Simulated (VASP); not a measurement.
# YSe2 (R3m) in VASP: single point with r2SCAN

Aim: the single point of YSe2 with r2SCAN.

Program: VASP 6.6.1. These are calculated values, not measurements. Logs are shortened: lines on timing, memory, paths and dates and some standing lists are left out, and cuts for length are marked.

**1. The structure**

Symmetry: R3m, No. 160, trigonal system. The conventional cell has a = 3.528 Å, b = 3.528 Å, c = 20.784 Å, α = 90.00°, β = 90.00°, γ = 120.00°. Se (site symmetry 3m) is surrounded by 3 Y at 2.81 Å. Around Se (site symmetry 3m) lie 3 Y at 2.81 Å. Y (site symmetry 3m) has 6 Se at 2.81 Å as nearest neighbours.

The cell was built by a generator and needn't be a form met in nature.

**2. Single point, r2SCAN**

Contents of POSCAR:

```
YSe2
1.0
    3.5283808971      0.0000000000      0.0000000000
   -1.7641904485      3.0556674911     -0.0000000735
   -1.7641904485      1.0185559970      6.9281399755
Se Y
2 1
Direct
    0.7596027673      0.2403972327      0.2788083019
    0.5736268920      0.4263731080      0.7208806759
    0.3331036741      0.6668963259     -0.0006889778
```

Contents of INCAR.step1:

```
SYSTEM = YSe2
ALGO     = Normal         ! electronic algorithm
EDIFF    = 1E-4           ! SCF threshold, eV
ENCUT    = 520            ! plane-wave cutoff, eV
GGA      = PE             ! functional
ISMEAR   = -1             ! smearing method
LASPH    = .True.         ! aspherical terms in the spheres
LCHARG   = .False.        ! write CHGCAR
LREAL    = .False.        ! projectors in reciprocal space
LWAVE    = .True.         ! write WAVECAR
NBANDS   = 18             ! bands
NELM     = 80             ! most SCF steps
PREC     = Accurate       ! precision mode
SIGMA    = 0.1            ! smearing width, eV
```

Contents of INCAR.step2:

```
SYSTEM = YSe2
ALGO     = Normal         ! electronic algorithm
EDIFF    = 1E-6           ! SCF threshold, eV
ENCUT    = 520            ! plane-wave cutoff, eV
ISIF     = 2              ! what is computed and relaxed
ISMEAR   = -1             ! smearing method
ISTART   = 1            
LASPH    = .True.         ! aspherical terms in the spheres
LCHARG   = .False.        ! write CHGCAR
LMIXTAU  = .True.       
LREAL    = .False.        ! projectors in reciprocal space
LWAVE    = .False.        ! write WAVECAR
METAGGA  = R2SCAN         ! meta-GGA
NBANDS   = 18             ! bands
NELM     = 80             ! most SCF steps
PREC     = Accurate       ! precision mode
SIGMA    = 0.1            ! smearing width, eV
```

Contents of KPOINTS:

```
k-points
0
Gamma
  8 8 8
  0 0 0
```

Potentials or basis: VASP PAW PBE potentials, release 64 (Se, Y_sv).

Command:

```console
$ cat potpaw_PBE.64/Se/POTCAR potpaw_PBE.64/Y_sv/POTCAR > POTCAR
$ cp INCAR.step1 INCAR
$ mpirun -np 1 vasp_std > vasp.out
$ cp INCAR.step2 INCAR
$ mpirun -np 1 vasp_std > vasp.out
```

OUTCAR:

```text
SYSTEM = YSe2
   EDIFF = 1E-6
   ENCUT = 520
   ISIF = 2
   ISMEAR = -1
   ISTART = 1
   LASPH = .True.
   LREAL = .False.
   METAGGA = R2SCAN
   NELM = 80
   PREC = Accurate

 ion  position               nearest neighbor table
   1  0.760  0.240  0.279-   3 2.81   3 2.81   3 2.81
   2  0.574  0.426  0.721-   3 2.81   3 2.81   3 2.81
   3  0.333  0.667  0.999-   2 2.81   2 2.81   2 2.81   1 2.81   1 2.81   1 2.81

  LATTYP: Found a trigonal (rhomboedric) cell.
 ALAT       =     7.2214228361
 COS(alpha) =     0.8806354463

  Lattice vectors:

 A1 = (   0.0000000000,  -2.0371114941,   6.9281400490)
 A2 = (   1.7641904486,   1.0185559970,   6.9281399755)
 A3 = (  -1.7641904485,   1.0185559970,   6.9281399755)

Analysis of symmetry for initial positions (statically):
=====================================================================
 Subroutine PRICEL returns:
 Original cell was already a primitive cell.

 Routine SETGRP: Setting up the symmetry group for a
 trigonal (rhombohedral) supercell.

 Subroutine GETGRP returns: Found  6 space group operations
 (whereof  6 operations were pure point group operations)
 out of a pool of 12 trial point group operations.

The static configuration has the point symmetry C_3v.

Analysis of symmetry for dynamics (positions and initial velocities):
=====================================================================
 Subroutine PRICEL returns:
 Original cell was already a primitive cell.

 Routine SETGRP: Setting up the symmetry group for a
 trigonal (rhombohedral) supercell.

 Subroutine GETGRP returns: Found  6 space group operations
 (whereof  6 operations were pure point group operations)
 out of a pool of 12 trial point group operations.

The dynamic configuration has the point symmetry C_3v.

 Subroutine INISYM returns: Found  6 space group operations
 (whereof  6 operations are pure point group operations),
 and found     1 'primitive' translations

----------------------------------------------------------------------------------------

                                     Primitive cell

  volume of cell :      74.6961

  direct lattice vectors                    reciprocal lattice vectors
     3.528380897  0.000000000  0.000000000     0.283416113  0.163630370  0.048112958
    -1.764190448  3.055667491 -0.000000074     0.000000000  0.327260737 -0.048112969
    -1.764190448  1.018555997  6.928139975     0.000000000  0.000000003  0.144338885

[... 79 lines left out ...]
   ISPIN  =      1    spin polarized calculation?
   LNONCOLLINEAR =      F non collinear calculations
   LSORBIT =      F    spin-orbit coupling
   LASPH  =      T    aspherical Exc in radial PAW
   ENCUT  =  520.0 eV  38.22 Ry    6.18 a.u.   6.56  6.56 13.43*2*pi/ulx,y,z
   NELM   =     80;   NELMIN=  2; NELMDL=  0     # of ELM steps
   EDIFF  = 0.1E-05   stopping-criterion for ELM
   LREAL  =      F    real-space projection
   EDIFFG = 0.1E-04   stopping-criterion for IOM
   NSW    =      0    number of steps for IOM
   IBRION =     -1    ionic relax: 0-MD 1-quasi-New 2-CG
   NFREE  =      0    steps in history (QN), initial steepest desc. (CG)
   ISIF   =      2    stress and relaxation
   ISYM   =      2    0-nonsym 1-usesym 2-fastsym
   POTIM  = 0.5000    time-step for ionic-motion
   TEBEG  =    0.0;   TEEND  =   0.0 temperature during run
   PSTRESS=    0.0 pullay stress
   NELECT =      23.0000    total number of electrons
   NUPDOWN=      -1.0000    fix difference up-down
   EMIN   =  10.00;   EMAX   =-10.00  energy-range for DOS
   EFERMI =   0.00;   METHOD = LEGACY
   ISMEAR =    -1;   SIGMA  =   0.10  broadening in eV -4-tet -1-fermi 0-gaus
   EFERMI_NEDOS =   21; number of points for ismear=-14 and -15
   IALGO  =     38    algorithm
   IMIX   =      4    mixing-type and parameters
     AMIX     =   0.40;   BMIX     =  1.00
     AMIX_MAG =   1.60;   BMIX_MAG =  1.00
  volume/ion in A,a.u.               =      24.90       168.02
  Fermi-wavevector in a.u.,A,eV,Ry     =   1.105481  2.089057 16.627527  1.222089
  Thomas-Fermi vector in A             =   2.241969
   LORBIT       =      0    0 simple, 1 ext, 2 COOP (PROOUT), +10 PAW based schemes
   METAGGA = R2SCAN    functional components
   LHFCALC =     F    Hartree Fock is set to
   AEXX    =    0.0000 exact exchange contribution
   IVDW    =     0    specifies the selected vdW correction
   LEPSILON=     F    determine dielectric tensor
   LRPA    =     F    only Hartree local field effects (RPA)
 non-spin polarized calculation
  energy-cutoff  :      520.00
  volume of cell :       74.70
 maximum number of plane-waves:      2045
 NGX is ok and might be reduce to    28
   NGX = 13   NGY = 13   NGZ = 27

 number of electron      23.0000001 magnetization

 Free energy of the ion-electron system (eV)
  ---------------------------------------------------
  ext. energy  EPLUGINS =         0.00000000
  ---------------------------------------------------
  free energy    TOTEN  =       -52.22026302 eV

  energy without entropy =      -52.12780379  energy(sigma->0) =      -52.17403340

 E-fermi :   2.6653     XC(G=0): -10.1369

 val. band max:        2.6591413228   @ k =   0.0000  -0.0000   0.5000
 cond. band min:       2.6693083080   @ k =   0.1250  -0.2500   0.3750
 fundamental gap:      0.0101669852
 Fermi energy:         2.6653455866

 k-point     1 :       0.0000    0.0000    0.0000
  band No.  band energies     occupation
      1     -40.4627      2.00000
      2     -19.9219      2.00000
      3     -19.6743      2.00000
      4     -19.6743      2.00000
      5     -10.6293      2.00000
      6      -9.5224      2.00000
[... 481 lines left out ...]
      5      -9.9391      2.00000
      6      -9.4058      2.00000
[... 10 lines left out ...]
     17       8.6351      0.00000
     18      10.4795      0.00000

 [... further k-points ...]
[... 5 lines left out ...]
  --------------------------------------------------------------------------------------
  -------------------------------------------------------------------------------------
  Total        4.7228492      4.7228492      0.8297563      0.0000000     -0.0000001      0.0000000
  in kB      101.3016332    101.3016332     17.7976603      0.0000000     -0.0000020      0.0000000
  external PRESSURE =      73.4669755 kB  Pullay stress =       0.0000000 kB

 VOLUME and BASIS-vectors are now :
 -----------------------------------------------------------------------------
  energy-cutoff  :      520.00
  volume of cell :       74.70
      direct lattice vectors                 reciprocal lattice vectors
     3.528380897  0.000000000  0.000000000     0.283416113  0.163630370  0.048112958
    -1.764190448  3.055667491 -0.000000074     0.000000000  0.327260737 -0.048112969
    -1.764190448  1.018555997  6.928139975     0.000000000  0.000000003  0.144338885

 POSITION                                       TOTAL-FORCE (eV/Angst)
 -----------------------------------------------------------------------------------
      1.76419      1.01856      1.93162         0.000000      0.000000      0.015432
      0.00000      2.03711      4.99436         0.000000      0.000000      0.010230
     -1.76419      3.05567      6.92337        -0.000000     -0.000000     -0.025662
 -----------------------------------------------------------------------------------
    total drift:                                0.000000     -0.000000     -0.000729

  FREE ENERGIE OF THE ION-ELECTRON SYSTEM (eV)
  ---------------------------------------------------
  free  energy   TOTEN  =       -52.2202630173 eV

  energy  without entropy=      -52.1278037914  energy(sigma->0) =      -52.17403340
```

OUTCAR.step1:

```text
SYSTEM = YSe2
   EDIFF = 1E-4
   ENCUT = 520
   GGA = PE
   ISMEAR = -1
   LASPH = .True.
   LREAL = .False.
   NELM = 80
[... 728 lines left out ...]
      1.76419      1.01856      1.93162         0.000000      0.000000      0.149703
      0.00000      2.03711      4.99436        -0.000000     -0.000000     -0.118813
     -1.76419      3.05567      6.92337        -0.000000     -0.000000     -0.030890
 -----------------------------------------------------------------------------------
    total drift:                               -0.000000      0.000000     -0.001669

  FREE ENERGIE OF THE ION-ELECTRON SYSTEM (eV)
  ---------------------------------------------------
  free  energy   TOTEN  =       -16.3033153204 eV

  energy  without entropy=      -16.2098340671  energy(sigma->0) =      -16.25657469
```

Run time: 7.8 min. Hardware: 1 thread of AMD EPYC 7R43 (Zen 3), shared host; peak memory 0.24 GiB.

What came out:

```
Free energy            : -52.2203 eV
Pressure               : 7.3 GPa
Largest force          : 0.026 eV/Å
Band gap on the k mesh : none (metal or under the smearing width)
```

Forces on the atoms (eV/Å):
```
Se   0.000  0.000  0.015
Se   0.000  0.000  0.010
Y    0.000  0.000 -0.026
```

Stress tensor (GPa, compression positive):
```
10.13  0.00  0.00
 0.00 10.13  0.00
 0.00  0.00  1.78
```

Levels at points of the mesh, in eV from the Fermi level:
| k point | band 7 | band 8 | band 9 | band 10 | band 11 | band 12 | band 13 | band 14 | band 15 | band 16 |
| --- | --- | --- | --- | --- | --- | --- | --- | --- | --- | --- |
| (0.00, 0.00, 0.00) | -4.38 | -0.04 | 0.08 | 0.08 | 0.52 | 0.52 | 1.79 | 4.44 | 4.44 | 5.23 |
| (0.50, 0.00, 0.00) | -4.10 | -3.30 | -2.39 | -1.05 | -0.83 | 0.18 | 1.43 | 5.33 | 5.96 | 6.14 |
| (0.50, 0.50, 0.00) | -3.92 | -3.50 | -2.03 | -1.38 | -0.82 | -0.18 | 1.52 | 4.98 | 6.15 | 6.48 |
| (0.00, 0.00, 0.50) | -3.12 | -2.29 | -0.01 | -0.01 | 0.66 | 0.66 | 2.85 | 4.29 | 4.29 | 5.30 |

Caveat: the PAW data sets were made with another functional, which shifts forces and pressure a little.
